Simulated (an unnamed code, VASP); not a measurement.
# InGaAs2: VASP beside the unnamed code

One calculation is typed for both programs; each brings its own data sets. How far apart do they land? The cell is generated by rule, not measured, and may not be a known phase. The cell is taken from a series of runs on this material, whose earlier steps may have relaxed, scaled, displaced or heated it; both programs get it as it stands.

Main program and level: unnamed code; plane waves, with VASP 6.6.1 beside it; LDA.

The structure was built from a prototype and need not be the compound's stable phase.

### Step 1. The starting structure

Symmetry: P-4m2, No. 115, tetragonal system. Conventional cell: a = 4.104 Å, b = 4.104 Å, c = 35.059 Å, α = 90.00°, β = 90.00°, γ = 90.00°. Nearest to In lie 4 As at 2.58 to 2.59 Å. In has 4 As at 2.58 Å nearest. Nearest to As lie 4 In at 2.58 Å. As has 4 In at 2.58 Å nearest. Nearest to As lie 4 In at 2.58 Å. Farther neighbours are not listed.

### Step 2. VASP: relaxation of cell and atoms, LDA

The relaxed volume is the usual yardstick between codes: in a stiff, nearly cubic crystal its relative difference is about their pressure difference at one cell divided by the bulk modulus.

Lines of VASP's logs that name or quote its potential files are left out.

INCAR reads:

```
SYSTEM = InGaAs2
PREC = Accurate
ENCUT = 500
EDIFF = 1E-07
NELM = 120
ISMEAR = 0
SIGMA = 0.02
LREAL = .FALSE.
ALGO = Normal
GGA = PW92
NBANDS = 133
LORBIT = 11
LWAVE = .FALSE.
LCHARG = .FALSE.
ISIF = 3
IBRION = 2
NSW = 80
EDIFFG = -0.005
LASPH = .TRUE.
GGA_COMPAT = .FALSE.
NELMIN = 4
KPAR = 4
```

POSCAR reads:

```
InGaAs2
1.0
    4.1041720000      0.0000000000      0.0000000000
    0.0000000000      4.1041720000      0.0000000000
    0.0000000000      0.0000000000     35.0593360000
In As Ga
6 12 6
Direct
    0.0000000000      0.0000000000      0.9848175390
    0.5000000000      0.5000000000      0.0741794853
    0.0000000000      0.0000000000      0.1636133240
    0.5000000000      0.5000000000      0.2530533236
    0.0000000000      0.0000000000      0.3424871623
    0.5000000000      0.5000000000      0.4318491086
    0.5000000000      0.0000000000      0.0294856554
    0.0000000000      0.5000000000      0.1188987721
    0.5000000000      0.0000000000      0.2083333238
    0.0000000000      0.5000000000      0.2977678756
    0.5000000000      0.0000000000      0.3871809922
    0.0000000000      0.5000000000      0.4768434148
    0.5000000000      0.0000000000      0.5538425057
    0.0000000000      0.5000000000      0.6311065332
    0.5000000000      0.0000000000      0.7083333238
    0.0000000000      0.5000000000      0.7855601144
    0.5000000000      0.0000000000      0.8628241419
    0.0000000000      0.5000000000      0.9398232328
    0.0000000000      0.0000000000      0.5151628086
    0.5000000000      0.5000000000      0.5924745409
    0.0000000000      0.0000000000      0.6697219109
    0.5000000000      0.5000000000      0.7469447368
    0.0000000000      0.0000000000      0.8241921068
    0.5000000000      0.5000000000      0.9015038391
```

KPOINTS reads:

```
Automatic mesh
0
Gamma
8 8 1
0 0 0
```

PAW data sets: In_d, As and Ga_d (LDA family, release 64).

The run is started by

```console
$ mpirun -np 4 vasp_std
```

Numbers of over 12 decimals in the logs are rounded to 6 here.

The log of the run:

```text
[banner, memory and clock lines left out]
running    4 mpi-ranks, on    1 nodes
 distrk:  each k-point on    1 cores,    4 groups
 distr:  one band on    1 cores,    1 groups

 POSCAR found type information on POSCAR InAsGa
 POSCAR found :  3 types and      24 ions
|                                                                             |
|               ----> ADVICE to this user running VASP <----                  |
|                                                                             |
|     You have a (more or less) 'large supercell' and for larger cells it     |
|     might be more efficient to use real-space projection operators.         |
|     Therefore, try LREAL= Auto in the INCAR file.                           |
|     Mind: For very accurate calculation, you might also keep the            |
|     reciprocal projection scheme (i.e. LREAL=.FALSE.).                      |
|                                                                             |

|                                                                             |
|               ----> ADVICE to this user running VASP <----                  |
|                                                                             |
|     You enforced a specific xc type in the INCAR file but a different       |
|     [... a line on the potential file left out ...]
|     I HOPE YOU KNOW WHAT YOU ARE DOING!                                     |
|                                                                             |

 LDA part: xc-table for (Slater(with rela. corr.)+PW92), standard interpolation
 POSCAR, INCAR and KPOINTS ok, starting setup
 FFT: planning ... GRIDC
 FFT: planning ... GRID_SOFT
 FFT: planning ... GRID
 WAVECAR not read
 entering main loop
       N       E                     dE             d eps       ncg     rms          rms(c)
DAV:   1     0.245811961315E+04    0.24581E+04   -0.86584E+04  4102   0.203E+03
DAV:   2     0.463358459046E+03   -0.19948E+04   -0.19278E+04  4006   0.591E+02
DAV:   3    -0.525856837930E+02   -0.51594E+03   -0.48682E+03  4624   0.246E+02
DAV:   4    -0.110745271050E+03   -0.58160E+02   -0.56558E+02  4767   0.778E+01
DAV:   5    -0.114687543082E+03   -0.39423E+01   -0.38968E+01  5748   0.207E+01    0.171E+01
DAV:   6    -0.111949149594E+03    0.27384E+01   -0.50099E+00  5375   0.138E+01    0.786E+00
DAV:   7    -0.111505574339E+03    0.44358E+00   -0.27340E+00  5780   0.457E+00    0.209E+00
DAV:   8    -0.111472096880E+03    0.33477E-01   -0.44354E-01  5295   0.393E+00    0.133E+00
DAV:   9    -0.111473726069E+03   -0.16292E-02   -0.37702E-02  5732   0.864E-01    0.915E-01
DAV:  10    -0.111466590769E+03    0.71353E-02   -0.18174E-02  5831   0.110E+00    0.544E-01
DAV:  11    -0.111466347329E+03    0.24344E-03   -0.66781E-03  5652   0.630E-01    0.155E-01
DAV:  12    -0.111466460847E+03   -0.11352E-03   -0.13779E-03  4906   0.229E-01    0.137E-01
DAV:  13    -0.111466467736E+03   -0.68887E-05   -0.26301E-04  6196   0.128E-01    0.825E-02
DAV:  14    -0.111466469670E+03   -0.19343E-05   -0.97648E-05  5826   0.641E-02    0.243E-02
DAV:  15    -0.111466467907E+03    0.17638E-05   -0.18993E-05  5932   0.420E-02    0.159E-02
DAV:  16    -0.111466468271E+03   -0.36483E-06   -0.10069E-05  6189   0.132E-02    0.167E-02
DAV:  17    -0.111466468158E+03    0.11340E-06   -0.99904E-07  4596   0.107E-02    0.457E-03
DAV:  18    -0.111466468114E+03    0.44012E-07   -0.29218E-07  3103   0.484E-03
   1 F= -.11146647E+03 E0= -.11146629E+03  d E =-.111466E+03
 curvature:   0.00 expect dE= 0.000E+00 dE for cont linesearch  0.000E+00
 trial: gam= 0.00000 g(F)=  0.109E-06 g(S)=  0.277E-02 ort = 0.000E+00 (trialstep = 0.100E+01)
 search vector abs. value=  0.277E-02
 bond charge predicted
       N       E                     dE             d eps       ncg     rms          rms(c)
DAV:   1    -0.111498505073E+03   -0.32037E-01   -0.65490E-01  5616   0.576E+00    0.107E+00
DAV:   2    -0.111473317601E+03    0.25187E-01   -0.62189E-02  5564   0.202E+00    0.442E-01
DAV:   3    -0.111467813926E+03    0.55037E-02   -0.13654E-02  5756   0.845E-01    0.156E-01
DAV:   4    -0.111467671717E+03    0.14221E-03   -0.10087E-03  4311   0.148E-01    0.136E-01
DAV:   5    -0.111467466460E+03    0.20526E-03   -0.10542E-04  5444   0.769E-02    0.788E-02
DAV:   6    -0.111467376203E+03    0.90256E-04   -0.61651E-05  5007   0.568E-02    0.328E-02
DAV:   7    -0.111467376155E+03    0.47934E-07   -0.17211E-05  5348   0.278E-02    0.198E-02
DAV:   8    -0.111467375798E+03    0.35790E-06   -0.23393E-06  4575   0.199E-02    0.119E-02
DAV:   9    -0.111467375781E+03    0.16567E-07   -0.34754E-06  5932   0.262E-02    0.170E-02
DAV:  10    -0.111467375490E+03    0.29114E-06   -0.14099E-06  5220   0.151E-02    0.467E-03
DAV:  11    -0.111467375495E+03   -0.51223E-08   -0.31637E-07  3028   0.404E-03
   2 F= -.11146738E+03 E0= -.11146720E+03  d E =-.907381E-03
 trial-energy change:   -0.000907  1 .order   -0.000830   -0.002774    0.001113
 step:   0.7367(harm=  0.7136)  dis= 0.00002  next Energy=  -111.467521 (dE=-0.105E-02)
 bond charge predicted
       N       E                     dE             d eps       ncg     rms          rms(c)
DAV:   1    -0.111469698506E+03   -0.23230E-02   -0.45250E-02  5647   0.150E+00    0.283E-01
DAV:   2    -0.111467944793E+03    0.17537E-02   -0.43480E-03  5556   0.540E-01    0.116E-01
DAV:   3    -0.111467565997E+03    0.37880E-03   -0.93217E-04  5738   0.220E-01    0.417E-02
DAV:   4    -0.111467555608E+03    0.10389E-04   -0.70393E-05  4279   0.391E-02    0.360E-02
DAV:   5    -0.111467541044E+03    0.14564E-04   -0.75267E-06  5492   0.211E-02    0.199E-02
DAV:   6    -0.111467535323E+03    0.57211E-05   -0.41482E-06  4994   0.149E-02    0.819E-03
DAV:   7    -0.111467535307E+03    0.16222E-07   -0.11497E-06  3780   0.721E-03    0.483E-03
DAV:   8    -0.111467535274E+03    0.32844E-07   -0.23405E-07  2797   0.773E-03
   3 F= -.11146754E+03 E0= -.11146736E+03  d E =-.106716E-02
 curvature:  -0.35 expect dE=-0.143E-05 dE for cont linesearch -0.103E-05
 trial: gam= 0.00000 g(F)=  0.109E-05 g(S)=  0.296E-05 ort =-0.897E-04 (trialstep = 0.947E+00)
 search vector abs. value=  0.405E-05
 reached required accuracy - stopping structural energy minimisation
```

Parts of OUTCAR (step 2):

```text
ion  position               nearest neighbor table
   1  0.000  0.000  0.985-   7 2.58   7 2.58  18 2.59  18 2.59
   2  0.500  0.500  0.074-   7 2.58   7 2.58   8 2.58   8 2.58
   3  0.000  0.000  0.164-   8 2.58   8 2.58   9 2.58   9 2.58
   4  0.500  0.500  0.253-  10 2.58  10 2.58   9 2.58   9 2.58
   5  0.000  0.000  0.342-  11 2.58  11 2.58  10 2.58  10 2.58
   6  0.500  0.500  0.432-  11 2.58  11 2.58  12 2.59  12 2.59
   7  0.500  0.000  0.029-   1 2.58   1 2.58   2 2.58   2 2.58
   8  0.000  0.500  0.119-   3 2.58   3 2.58   2 2.58   2 2.58
   9  0.500  0.000  0.208-   3 2.58   3 2.58   4 2.58   4 2.58
  10  0.000  0.500  0.298-   4 2.58   4 2.58   5 2.58   5 2.58
  11  0.500  0.000  0.387-   6 2.58   6 2.58   5 2.58   5 2.58
  12  0.000  0.500  0.477-  19 2.45  19 2.45   6 2.59   6 2.59
  13  0.500  0.000  0.554-  20 2.46  20 2.46  19 2.46  19 2.46
  14  0.000  0.500  0.631-  21 2.46  21 2.46  20 2.46  20 2.46
  15  0.500  0.000  0.708-  21 2.46  21 2.46  22 2.46  22 2.46
  16  0.000  0.500  0.786-  22 2.46  22 2.46  23 2.46  23 2.46
  17  0.500  0.000  0.863-  23 2.46  23 2.46  24 2.46  24 2.46
  18  0.000  0.500  0.940-  24 2.45  24 2.45   1 2.59   1 2.59
  19  0.000  0.000  0.515-  12 2.45  12 2.45  13 2.46  13 2.46
  20  0.500  0.500  0.592-  14 2.46  14 2.46  13 2.46  13 2.46
  21  0.000  0.000  0.670-  15 2.46  15 2.46  14 2.46  14 2.46
  22  0.500  0.500  0.747-  15 2.46  15 2.46  16 2.46  16 2.46
  23  0.000  0.000  0.824-  16 2.46  16 2.46  17 2.46  17 2.46
  24  0.500  0.500  0.902-  18 2.45  18 2.45  17 2.46  17 2.46

  LATTYP: Found a simple tetragonal cell.
 ALAT       =     4.1041720000
 C/A-ratio  =     8.5423651835

 Subroutine GETGRP returns: Found  8 space group operations
 (whereof  4 operations were pure point group operations)

The static configuration has the point symmetry C_2v.
 The point group associated with its full space group is D_2d.

 Found     15 irreducible k-points:

   k-points           NKPTS =     15   k-points in BZ     NKDIM =     15   number of bands    NBANDS=    133

   dimension x,y,z NGX =    30 NGY =   30 NGZ =  256
   dimension x,y,z NGXF=    60 NGYF=   60 NGZF=  512

   ENCUT  =  500.0 eV  36.75 Ry    6.06 a.u.   7.48  7.48 63.92*2*pi/ulx,y,z

   NELECT =     216.0000    total number of electrons

 k-points in reciprocal lattice and weights: Automatic mesh
   0.00000000  0.00000000  0.00000000       0.016
   0.12500000  0.00000000  0.00000000       0.062
   0.25000000  0.00000000  0.00000000       0.062
   0.37500000  0.00000000  0.00000000       0.062
   0.50000000  0.00000000  0.00000000       0.031
   0.12500000  0.12500000  0.00000000       0.062
   0.25000000  0.12500000  0.00000000       0.125
   0.37500000  0.12500000  0.00000000       0.125
   0.50000000  0.12500000  0.00000000       0.062
[...]
0.50000000  0.37500000  0.00000000       0.062
   0.50000000  0.50000000  0.00000000       0.016

 average (electrostatic) potential at core
       1 -96.1996       2 -96.2136       3 -96.2168       4 -96.2168       5 -96.2135
       6 -96.1996       7 -53.1788       8 -53.1825       9 -53.1846      10 -53.1825
      11 -53.1788      12 -53.2666      13 -53.3558      14 -53.3540      15 -53.3527
      16 -53.3540      17 -53.3558      18 -53.2667      19 -67.1064      20 -67.0847
      21 -67.0842      22 -67.0842      23 -67.0847      24 -67.1064

 E-fermi :   4.3757

 k-point     1 :       0.0000    0.0000    0.0000
  band No.  band energies     occupation
    ...
    105       4.0598      2.00000
    106       4.2148      2.00000
    107       4.2557      2.00000
    108       4.3756      1.00389
    109       4.3756      1.00368
    110       5.2696      0.00000
    111       5.2741      0.00000
    112       5.4613      0.00000
    113       5.5191      0.00000
    114       5.6369      0.00000
    ...

 k-point     2 :       0.1250    0.0000    0.0000
  band No.  band energies     occupation
    ...
    104       3.8815      2.00000
    105       4.0147      2.00000
    106       4.0427      2.00000
    107       4.1231      2.00000
    108       4.3318      1.99811
    109       5.4435      0.00000
    110       5.5151      0.00000
    111       5.5815      0.00000
    112       5.6464      0.00000
    113       5.7160      0.00000
    ...

 k-point     3 :       0.2500    0.0000    0.0000
  band No.  band energies     occupation
    ...
    104       3.5270      2.00000
    105       3.5931      2.00000
    106       3.7390      2.00000
    107       3.9643      2.00000
    108       4.1874      2.00000
    109       5.5563      0.00000
    110       5.5823      0.00000
    111       5.6868      0.00000
    112       5.7120      0.00000
    113       5.8448      0.00000
    ...

  Total       -0.0237098     -0.0237098     -0.0186442      0.0000000      0.0000000      0.0000000
  in kB       -0.0641323     -0.0641323     -0.0504303      0.0000000      0.0000000      0.0000000
  external PRESSURE =      -0.0595650 kB  Pullay stress =       0.0000000 kB

  energy-cutoff  :      500.00
  volume of cell :      592.33
      direct lattice vectors                 reciprocal lattice vectors
     4.108238706  0.000000000  0.000000000     0.243413314  0.000000000  0.000000000
     0.000000000  4.108238706  0.000000000     0.000000000  0.243413314  0.000000000
     0.000000000  0.000000000 35.095468853     0.000000000  0.000000000  0.028493707

 POSITION                                       TOTAL-FORCE (eV/Angst)
 -----------------------------------------------------------------------------------
      0.00000      0.00000     34.56263         0.000000      0.000000      0.000212
      2.05412      2.05412      2.60338         0.000000      0.000000      0.000285
      0.00000      0.00000      5.74210         0.000000      0.000000      0.000226
      2.05412      2.05412      8.88101         0.000000      0.000000     -0.000226
      0.00000      0.00000     12.01973         0.000000      0.000000     -0.000285
      2.05412      2.05412     15.15595         0.000000      0.000000     -0.000212
      2.05412      0.00000      1.03482         0.000000      0.000000      0.000267
      0.00000      2.05412      4.17280         0.000000      0.000000      0.000135
      2.05412      0.00000      7.31156         0.000000      0.000000      0.000000
      0.00000      2.05412     10.45031         0.000000      0.000000     -0.000135
      2.05412      0.00000     13.58829         0.000000      0.000000     -0.000267
      0.00000      2.05412     16.73503         0.000000      0.000000     -0.003246
      2.05412      0.00000     19.43736         0.000000      0.000000     -0.000044
      0.00000      2.05412     22.14898         0.000000      0.000000     -0.000318
      2.05412      0.00000     24.85929         0.000000      0.000000      0.000000
      0.00000      2.05412     27.56960         0.000000      0.000000      0.000318
      2.05412      0.00000     30.28122         0.000000      0.000000      0.000044
      0.00000      2.05412     32.98355         0.000000      0.000000      0.003246
      0.00000      0.00000     18.07989         0.000000      0.000000      0.000314
      2.05412      2.05412     20.79316         0.000000      0.000000     -0.000190
      0.00000      0.00000     23.50419         0.000000      0.000000     -0.000491
      2.05412      2.05412     26.21440         0.000000      0.000000      0.000491
      0.00000      0.00000     28.92542         0.000000      0.000000      0.000190
      2.05412      2.05412     31.63869         0.000000      0.000000     -0.000314
 -----------------------------------------------------------------------------------
    total drift:                                0.000000      0.000000     -0.000203

  FREE ENERGIE OF THE ION-ELECTRON SYSTEM (eV)
  ---------------------------------------------------
  free  energy   TOTEN  =      -111.4675352740 eV

  energy  without entropy=     -111.4671770072  energy(sigma->0) =     -111.46735614

 reached required accuracy - stopping structural energy minimisation

 total charge
# of ion       s       p       d       tot
------------------------------------------
    1        0.867   0.785   9.889  11.541
    2        0.866   0.781   9.891  11.538
    3        0.866   0.781   9.891  11.538
    4        0.866   0.781   9.891  11.538
    5        0.866   0.781   9.891  11.538
    6        0.867   0.785   9.889  11.541
    7        1.226   1.593   0.025   2.844
    8        1.227   1.592   0.025   2.843
    9        1.227   1.591   0.025   2.843
   10        1.227   1.592   0.025   2.843
   11        1.226   1.593   0.025   2.844
   12        1.224   1.587   0.027   2.838
   13        1.222   1.579   0.030   2.831
   14        1.222   1.580   0.030   2.832
   15        1.222   1.580   0.030   2.832
   16        1.222   1.580   0.030   2.832
   17        1.222   1.579   0.030   2.831
   18        1.224   1.587   0.027   2.838
   19        0.896   0.784   9.992  11.673
   20        0.897   0.789   9.990  11.675
   21        0.897   0.788   9.990  11.676
   22        0.897   0.788   9.990  11.676
   23        0.897   0.789   9.990  11.675
   24        0.896   0.784   9.992  11.673
--------------------------------------------------
tot         25.269  28.447 119.616 173.332

[... 3 further parts left out ...]
```

CONTCAR:

```
InGaAs2
   1.00000000000000
     4.1082387063207246    0.0000000000000000    0.0000000000000000
     0.0000000000000000    4.1082387063207246    0.0000000000000000
     0.0000000000000000    0.0000000000000000   35.0954688531116332
  In              As              Ga
     6    12     6
Direct
     0.0000000000000000    0.0000000000000000    0.9848175734538647
     0.5000000000000000    0.5000000000000000    0.0741799211266531
     0.0000000000000000    0.0000000000000000    0.1636136851234907
     0.5000000000000000    0.5000000000000000    0.2530529624765125
     0.0000000000000000    0.0000000000000000    0.3424867264733501
     0.5000000000000000    0.5000000000000000    0.4318490741461314
     0.5000000000000000    0.0000000000000000    0.0294858988273659
     0.0000000000000000    0.5000000000000000    0.1188986670277210
     0.5000000000000000    0.0000000000000000    0.2083333237999980
     0.0000000000000000    0.5000000000000000    0.2977679806722839
     0.5000000000000000    0.0000000000000000    0.3871807487726373
     0.0000000000000000    0.5000000000000000    0.4768429604314192
     0.5000000000000000    0.0000000000000000    0.5538425779676951
     0.0000000000000000    0.5000000000000000    0.6311065021076820
     0.5000000000000000    0.0000000000000000    0.7083333237999980
     0.0000000000000000    0.5000000000000000    0.7855601454923140
     0.5000000000000000    0.0000000000000000    0.8628240696323010
     0.0000000000000000    0.5000000000000000    0.9398236871685839
     0.0000000000000000    0.0000000000000000    0.5151631229109463
     0.5000000000000000    0.5000000000000000    0.5924741536936109
     0.0000000000000000    0.0000000000000000    0.6697213574416238
     0.5000000000000000    0.5000000000000000    0.7469452902583812
     0.0000000000000000    0.0000000000000000    0.8241924940063869
     0.5000000000000000    0.5000000000000000    0.9015035247890586
```

(Continued in part 2 of 2.)

[Lines on the potential files, build, host, timing and source positions are cut from VASP's logs without a mark.]

[Logs are printed without paths, hosts, clocks, repeated set-up lines and the standing remarks that a program may print on its own settings, such as how far it seeks lower states.]

[Hosts, paths, dates, database ids (printed as entryN), source tags and the programs' standing remarks are cut or masked in the printed files.]

[VASP runs that did not converge can be left out without a line of their own.]
